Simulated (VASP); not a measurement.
Level of theory: PBE GGA, VASP's PBE PAW potentials (set 64) (plane waves; VASP 6.6.1).

The input files of a VASP run:

**INCAR**
```
ALGO = Normal
EDIFF = 1E-6
ENCUT = 400
GGA = PE
ISIF = 2
ISMEAR = 0
LASPH = .TRUE.
LCHARG = .FALSE.
LMAXMIX = 4
LREAL = .FALSE.
LWAVE = .FALSE.
NELECT = 7.98
NELM = 100
PREC = Accurate
SIGMA = 0.05
SYSTEM = MgSe
```

**POSCAR**
```
MgSe
1.0
  0.0000000000   2.7846000000   2.7846000000
  2.7846000000   0.0000000000   2.7846000000
  2.7846000000   2.7846000000   0.0000000000
Mg Se
1 1
Cart
  0.0000000000   0.0000000000   0.0000000000
  2.7846000000   2.7846000000   2.7846000000
```

KPOINTS:
```
Automatic mesh
0
Gamma
7 7 7
0 0 0
```

POTCAR, in this order: Mg Se (PBE.64 set). Program: vasp_std.

Output of the run:

File OUTCAR:
```
 ion  position               nearest neighbor table
   1  0.000  0.000  0.000-   2 2.78   2 2.78   2 2.78   2 2.78   2 2.78   2 2.78
   2  0.500  0.500  0.500-   1 2.78   1 2.78   1 2.78   1 2.78   1 2.78   1 2.78
  LATTYP: Found a face centered cubic cell.
 ALAT       =     5.5692000000
 Subroutine PRICEL returns:
 Original cell was already a primitive cell.
 Subroutine GETGRP returns: Found 48 space group operations
The static configuration has the point symmetry O_h .
The dynamic configuration has the point symmetry O_h .
 Subroutine INISYM returns: Found 48 space group operations
 Subroutine IBZKPT returns following result:
 Found     20 irreducible k-points:

 Following reciprocal coordinates:
            Coordinates               Weight
  0.000000  0.000000  0.000000      1.000000
  0.142857  0.000000  0.000000      8.000000
  0.285714  0.000000  0.000000      8.000000
  0.428571  0.000000  0.000000      8.000000
  0.142857  0.142857  0.000000      6.000000
  0.285714  0.142857  0.000000     24.000000
  0.428571  0.142857  0.000000     24.000000
 -0.428571  0.142857  0.000000     24.000000
 -0.285714  0.142857  0.000000     24.000000
 -0.142857  0.142857  0.000000     12.000000
  0.285714  0.285714  0.000000      6.000000
  0.428571  0.285714  0.000000     24.000000
 -0.428571  0.285714  0.000000     24.000000
 -0.285714  0.285714  0.000000     12.000000
  0.428571  0.428571  0.000000      6.000000
 -0.428571  0.428571  0.000000     12.000000
  0.428571  0.285714  0.142857     24.000000
 -0.428571  0.285714  0.142857     48.000000
 -0.428571  0.428571  0.142857     24.000000
 -0.285714  0.428571  0.142857     24.000000
   k-points           NKPTS =     20   k-points in BZ     NKDIM =     20   number of bands    NBANDS=      8
   number of dos      NEDOS =    301   number of ions     NIONS =      2
   total plane-waves  NPLWV =  21952
   dimension x,y,z NGX =    28 NGY =   28 NGZ =   28
...
```

**OSZICAR**
```
       N       E                     dE             d eps       ncg     rms          rms(c)
DAV:   1     0.192378772976E+02    0.19238E+02   -0.27850E+03   328   0.553E+02
DAV:   2    -0.702246342643E+01   -0.26260E+02   -0.25608E+02   424   0.949E+01
DAV:   3    -0.784394660019E+01   -0.82148E+00   -0.82046E+00   368   0.223E+01
DAV:   4    -0.784672861106E+01   -0.27820E-02   -0.27820E-02   496   0.153E+00
DAV:   5    -0.784672988140E+01   -0.12703E-05   -0.12704E-05   392   0.318E-02    0.286E+00
DAV:   6    -0.757941305347E+01    0.26732E+00   -0.57452E-01   352   0.347E+00    0.180E+00
DAV:   7    -0.753464352009E+01    0.44770E-01   -0.23875E-01   424   0.239E+00    0.898E-01
DAV:   8    -0.753379630813E+01    0.84721E-03   -0.10654E-02   352   0.722E-01    0.204E-01
DAV:   9    -0.753373139962E+01    0.64909E-04   -0.18763E-04   424   0.952E-02    0.131E-01
DAV:  10    -0.753374532640E+01   -0.13927E-04   -0.27631E-04   416   0.866E-02    0.332E-02
DAV:  11    -0.753373830737E+01    0.70190E-05   -0.29065E-05   352   0.269E-02    0.121E-02
DAV:  12    -0.753373836501E+01   -0.57636E-07   -0.24740E-06   344   0.932E-03
   1 F= -.75337384E+01 E0= -.75334814E+01  d E =-.513989E-03
```

**OUTCAR**
```
------------------------ aborting loop because EDIFF is reached ----------------------------------------
  FORCE on cell =-STRESS in cart. coord.  units (eV):
  Direction    XX          YY          ZZ          XY          YZ          ZX
  --------------------------------------------------------------------------------------
  Total       -0.6968701     -0.6968701     -0.6968701      0.0000000      0.0000000      0.0000000
  in kB      -25.8549666    -25.8549666    -25.8549666      0.0000000      0.0000000      0.0000000
  external PRESSURE =     -25.8549666 kB  Pullay stress =       0.0000000 kB
  volume of cell :       43.18
      direct lattice vectors                 reciprocal lattice vectors
     0.000000000  2.784600000  2.784600000    -0.179559003  0.179559003  0.179559003
     2.784600000  0.000000000  2.784600000     0.179559003 -0.179559003  0.179559003
     2.784600000  2.784600000  0.000000000     0.179559003  0.179559003 -0.179559003
 POSITION                                       TOTAL-FORCE (eV/Angst)
 -----------------------------------------------------------------------------------
      0.00000      0.00000      0.00000         0.000000     -0.000000     -0.000000
      2.78460      2.78460      2.78460        -0.000000      0.000000      0.000000
 -----------------------------------------------------------------------------------
    total drift:                                0.000000      0.000000      0.000000
  FREE ENERGIE OF THE ION-ELECTRON SYSTEM (eV)
  ---------------------------------------------------
  free  energy   TOTEN  =        -7.5337383650 eV

  energy  without entropy=       -7.5332243757  energy(sigma->0) =       -7.53348137
```
(Selected blocks of OUTCAR.)

The cell is charged, with a uniform compensating background.

The compound is MgSe in the rock salt structure. The cell was not relaxed at this level. The run is one of a series of settings (NELECT = 7.98 against the base run), some of them coarse on purpose.
